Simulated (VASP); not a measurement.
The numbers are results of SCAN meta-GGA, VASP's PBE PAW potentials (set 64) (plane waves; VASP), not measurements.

Input for VASP

### POSCAR
```
PtS2
1
    3.5363766446     0.0000000000    -0.0000000000
   -1.7681883223     3.0625918029     0.0000000000
    0.0000000000     0.0000000000     5.3748512035
Pt S
1 2
Direct
  0.0000000000   0.0000000000   0.0000000000
  0.3333330000   0.6666670000   0.2260623706
  0.6666670000   0.3333330000   0.7739376294
```

### KPOINTS
```
kpoints
0
Gamma
  7 7 4
```

**INCAR**
```
METAGGA = SCAN
SYSTEM = PtS2
ISMEAR = 0   # Gaussian
NSW = 60   # most ionic steps
ISIF = 3   # ions, shape and volume
ENCUT = 400   # plane-wave cut-off (eV)
LWAVE = .False.
LREAL = .False.   # projection in real space or not
SIGMA = 0.05   # width (eV)
ALGO = Normal   # blocked Davidson
PREC = Accurate
EDIFFG = -0.02   # ionic stop
LASPH = .True.
LMAXMIX = 6
LCHARG = .False.
NELM = 100
LMIXTAU = .True.
EDIFF = 1E-6
IBRION = 2
```

POTCAR, in this order: Pt S (PBE.64 set). Program: vasp_std.

Output

OSZICAR:
```
...
DAV:   9    -0.909996814167E+02    0.44389E-01   -0.29267E-01   854   0.597E+00    0.480E-01
DAV:  10    -0.910753275249E+02   -0.75646E-01   -0.45127E-02   875   0.227E+00    0.233E-01
DAV:  11    -0.910835875961E+02   -0.82601E-02   -0.90761E-03  1071   0.976E-01    0.143E-01
DAV:  12    -0.910833325960E+02    0.25500E-03   -0.24447E-03   882   0.497E-01    0.114E-01
DAV:  13    -0.910834143945E+02   -0.81799E-04   -0.28216E-03   882   0.616E-01    0.751E-02
DAV:  14    -0.910834998879E+02   -0.85493E-04   -0.67940E-04   854   0.264E-01    0.332E-02
DAV:  15    -0.910836644948E+02   -0.16461E-03   -0.20060E-04   980   0.157E-01    0.780E-03
DAV:  16    -0.910836980817E+02   -0.33587E-04   -0.20228E-05  1050   0.554E-02    0.991E-03
DAV:  17    -0.910836914271E+02    0.66547E-05   -0.88673E-07   721   0.109E-02    0.704E-03
DAV:  18    -0.910836824320E+02    0.89951E-05   -0.14887E-06   588   0.134E-02    0.408E-03
DAV:  19    -0.910836791604E+02    0.32716E-05   -0.27666E-06   780   0.199E-02    0.233E-03
DAV:  20    -0.910836786392E+02    0.52123E-06   -0.15923E-07   455   0.446E-03
   1 F= -.91083679E+02 E0= -.91083679E+02  d E =-.910837E+02
       N       E                     dE             d eps       ncg     rms          rms(c)
DAV:   1    -0.910855204761E+02   -0.18413E-02   -0.17100E-01   868   0.349E+00    0.629E-01
DAV:   2    -0.910838407086E+02    0.16798E-02   -0.14064E-02   952   0.131E+00    0.356E-01
DAV:   3    -0.910836803932E+02    0.16032E-03   -0.30143E-03   973   0.695E-01    0.164E-01
DAV:   4    -0.910833328320E+02    0.34756E-03   -0.16102E-03   910   0.373E-01    0.556E-02
DAV:   5    -0.910833716506E+02   -0.38819E-04   -0.17598E-04   938   0.139E-01    0.333E-02
DAV:   6    -0.910833777602E+02   -0.61096E-05   -0.51059E-05   973   0.761E-02    0.210E-02
DAV:   7    -0.910833762980E+02    0.14623E-05   -0.40111E-05   868   0.688E-02    0.117E-02
DAV:   8    -0.910833880387E+02   -0.11741E-04   -0.69429E-06   882   0.323E-02    0.493E-03
DAV:   9    -0.910833815905E+02    0.64482E-05   -0.16425E-06   707   0.150E-02    0.269E-03
DAV:  10    -0.910833853273E+02   -0.37369E-05   -0.60555E-07   469   0.791E-03    0.954E-04
DAV:  11    -0.910833853986E+02   -0.71254E-07   -0.40125E-08   420   0.170E-03
   2 F= -.91083385E+02 E0= -.91083385E+02  d E =0.293241E-03
       N       E                     dE             d eps       ncg     rms          rms(c)
DAV:   1    -0.910847220655E+02   -0.13367E-02   -0.56462E-02   868   0.200E+00    0.359E-01
DAV:   2    -0.910840956179E+02    0.62645E-03   -0.46980E-03   952   0.766E-01    0.207E-01
DAV:   3    -0.910840820886E+02    0.13529E-04   -0.10276E-03   973   0.406E-01    0.958E-02
DAV:   4    -0.910840147120E+02    0.67377E-04   -0.54005E-04   910   0.215E-01    0.314E-02
DAV:   5    -0.910840441639E+02   -0.29452E-04   -0.60188E-05   917   0.810E-02    0.185E-02
DAV:   6    -0.910840369743E+02    0.71896E-05   -0.16203E-05   994   0.428E-02    0.119E-02
DAV:   7    -0.910840421052E+02   -0.51309E-05   -0.12766E-05   875   0.387E-02    0.664E-03
DAV:   8    -0.910840375805E+02    0.45246E-05   -0.22185E-06   638   0.184E-02    0.277E-03
DAV:   9    -0.910840411294E+02   -0.35488E-05   -0.54090E-07   427   0.811E-03    0.124E-03
DAV:  10    -0.910840392371E+02    0.18923E-05   -0.19912E-07   420   0.460E-03    0.566E-04
DAV:  11    -0.910840392626E+02   -0.25551E-07   -0.15413E-08   420   0.106E-03
   3 F= -.91084039E+02 E0= -.91084039E+02  d E =-.360623E-03
       N       E                     dE             d eps       ncg     rms          rms(c)
DAV:   1    -0.910851438449E+02   -0.11046E-02   -0.39137E-02   840   0.148E+00    0.190E-01
DAV:   2    -0.910843996232E+02    0.74422E-03   -0.31065E-03   959   0.615E-01    0.107E-01
DAV:   3    -0.910843777477E+02    0.21876E-04   -0.48684E-04   994   0.254E-01    0.567E-02
DAV:   4    -0.910843340228E+02    0.43725E-04   -0.23722E-04  1001   0.136E-01    0.259E-02
DAV:   5    -0.910843498910E+02   -0.15868E-04   -0.55686E-05  1022   0.837E-02    0.147E-02
DAV:   6    -0.910843387322E+02    0.11159E-04   -0.21447E-05   938   0.536E-02    0.973E-03
DAV:   7    -0.910843431629E+02   -0.44307E-05   -0.12839E-05   861   0.440E-02    0.463E-03
DAV:   8    -0.910843427415E+02    0.42144E-06   -0.21586E-06   623   0.171E-02
   4 F= -.91084343E+02 E0= -.91084343E+02  d E =-.303479E-03
       N       E                     dE             d eps       ncg     rms          rms(c)
DAV:   1    -0.910911040824E+02   -0.67609E-02   -0.31246E-01   840   0.418E+00    0.539E-01
DAV:   2    -0.910851149192E+02    0.59892E-02   -0.24914E-02   952   0.175E+00    0.306E-01
DAV:   3    -0.910848302130E+02    0.28471E-03   -0.38713E-03  1001   0.718E-01    0.162E-01
DAV:   4    -0.910845860178E+02    0.24420E-03   -0.19066E-03   994   0.385E-01    0.743E-02
DAV:   5    -0.910846916948E+02   -0.10568E-03   -0.45868E-04  1036   0.240E-01    0.408E-02
DAV:   6    -0.910846606587E+02    0.31036E-04   -0.17286E-04   931   0.152E-01    0.276E-02
DAV:   7    -0.910846770024E+02   -0.16344E-04   -0.99652E-05   875   0.123E-01    0.130E-02
DAV:   8    -0.910846778780E+02   -0.87557E-06   -0.17953E-05   910   0.484E-02    0.771E-03
DAV:   9    -0.910846774106E+02    0.46738E-06   -0.52674E-07   609   0.707E-03
   5 F= -.91084677E+02 E0= -.91084677E+02  d E =-.638148E-03
       N       E                     dE             d eps       ncg     rms          rms(c)
DAV:   1    -0.910854962995E+02   -0.81842E-03   -0.46668E-02   840   0.157E+00    0.210E-01
DAV:   2    -0.910849663403E+02    0.52996E-03   -0.40267E-03   910   0.693E-01    0.127E-01
DAV:   3    -0.910849675196E+02   -0.11793E-05   -0.38113E-04  1022   0.246E-01    0.669E-02
DAV:   4    -0.910849094652E+02    0.58054E-04   -0.27494E-04   952   0.143E-01    0.314E-02
DAV:   5    -0.910849315300E+02   -0.22065E-04   -0.61301E-05  1057   0.887E-02    0.191E-02
DAV:   6    -0.910849220551E+02    0.94749E-05   -0.12206E-05   966   0.407E-02    0.110E-02
DAV:   7    -0.910849223286E+02   -0.27352E-06   -0.88687E-06   889   0.357E-02
   6 F= -.91084922E+02 E0= -.91084922E+02  d E =-.244918E-03
       N       E                     dE             d eps       ncg     rms          rms(c)
DAV:   1    -0.910902422266E+02   -0.53202E-02   -0.41858E-01   840   0.471E+00    0.642E-01
DAV:   2    -0.910857787215E+02    0.44635E-02   -0.36562E-02   910   0.209E+00    0.381E-01
DAV:   3    -0.910856217282E+02    0.15699E-03   -0.35270E-03  1029   0.748E-01    0.200E-01
DAV:   4    -0.910851912594E+02    0.43047E-03   -0.24423E-03   952   0.426E-01    0.952E-02
DAV:   5    -0.910853308289E+02   -0.13957E-03   -0.55210E-04  1064   0.264E-01    0.573E-02
DAV:   6    -0.910853119350E+02    0.18894E-04   -0.87347E-05   966   0.108E-01    0.336E-02
DAV:   7    -0.910853028163E+02    0.91188E-05   -0.57681E-05   903   0.896E-02    0.858E-03
DAV:   8    -0.910853084963E+02   -0.56800E-05   -0.19054E-05   868   0.485E-02    0.856E-03
DAV:   9    -0.910853081354E+02    0.36088E-06   -0.20955E-06   733   0.174E-02
   7 F= -.91085308E+02 E0= -.91085308E+02  d E =-.630725E-03
       N       E                     dE             d eps       ncg     rms          rms(c)
DAV:   1    -0.910862809661E+02   -0.97247E-03   -0.76409E-02   840   0.200E+00    0.271E-01
DAV:   2    -0.910854230130E+02    0.85795E-03   -0.65670E-03   910   0.885E-01    0.159E-01
DAV:   3    -0.910854156627E+02    0.73504E-05   -0.62656E-04  1022   0.315E-01    0.836E-02
DAV:   4    -0.910853265252E+02    0.89137E-04   -0.45106E-04   959   0.182E-01    0.401E-02
DAV:   5    -0.910853585114E+02   -0.31986E-04   -0.98188E-05  1057   0.112E-01    0.246E-02
DAV:   6    -0.910853469303E+02    0.11581E-04   -0.20634E-05   952   0.528E-02    0.142E-02
DAV:   7    -0.910853466021E+02    0.32826E-06   -0.15159E-05   903   0.466E-02    0.425E-03
DAV:   8    -0.910853467666E+02   -0.16455E-06   -0.34465E-06   859   0.205E-02
   8 F= -.91085347E+02 E0= -.91085347E+02  d E =-.669356E-03
```

### OUTCAR
```
------------------------ aborting loop because EDIFF is reached ----------------------------------------
  FORCE on cell =-STRESS in cart. coord.  units (eV):
  Direction    XX          YY          ZZ          XY          YZ          ZX
  --------------------------------------------------------------------------------------
  Total       -0.0272089     -0.0272089     -0.0426730      0.0000000      0.0000000      0.0000000
  in kB       -0.7391401     -0.7391400     -1.1592280      0.0000000      0.0000000      0.0000000
  external PRESSURE =      -0.8791693 kB  Pullay stress =       0.0000000 kB
  volume of cell :       58.98
      direct lattice vectors                 reciprocal lattice vectors
     3.526265436 -0.000000000 -0.000000000     0.283586139  0.163728545  0.000000000
    -1.763132718  3.053835242 -0.000000000     0.000000000  0.327457089  0.000000000
     0.000000000 -0.000000000  5.476891870     0.000000000  0.000000000  0.182585310
 POSITION                                       TOTAL-FORCE (eV/Angst)
 -----------------------------------------------------------------------------------
      3.52627     -0.00000      5.47689         0.000000      0.000000     -0.000000
     -0.00000      2.03589      1.22050        -0.000000      0.000000     -0.016366
      1.76313      1.01794      4.25639         0.000000     -0.000000      0.016366
 -----------------------------------------------------------------------------------
    total drift:                                0.000000     -0.000000     -0.000000
  FREE ENERGIE OF THE ION-ELECTRON SYSTEM (eV)
  ---------------------------------------------------
  free  energy   TOTEN  =       -91.0853467666 eV

  energy  without entropy=      -91.0853467666  energy(sigma->0) =      -91.08534677

 reached required accuracy - stopping structural energy minimisation
```
(Selected blocks of OUTCAR.)

### CONTCAR
```
PtS2
   1.00000000000000
     3.5262654364329236   -0.0000000000000000   -0.0000000000000000
    -1.7631327182164618    3.0538352415643422   -0.0000000000000000
     0.0000000000000000   -0.0000000000000001    5.4768918696719657
  Pt              S
     1     2
Direct
     1.0000000000000000    0.0000000000000000    1.0000000000000000
     0.3333330000000032    0.6666669999999968    0.2228454773251806
     0.6666669999999968    0.3333330000000032    0.7771545226748193
```

The structure comes from a measured PtS2 entry (P-3m1) of the Crystallography Open Database, whose conditions weren't checked. This run relaxes it. Symmetry was kept, so distortions that lower it aren't found. The start is the result of an earlier pass. PtS2 is layered, and no dispersion correction was added to SCAN: c ends at 5.48 Å, against 5.04 Å in the database entry. The energy is so flat along c that the axis still grew from 5.37 Å in this pass, so its final value is only loosely converged.
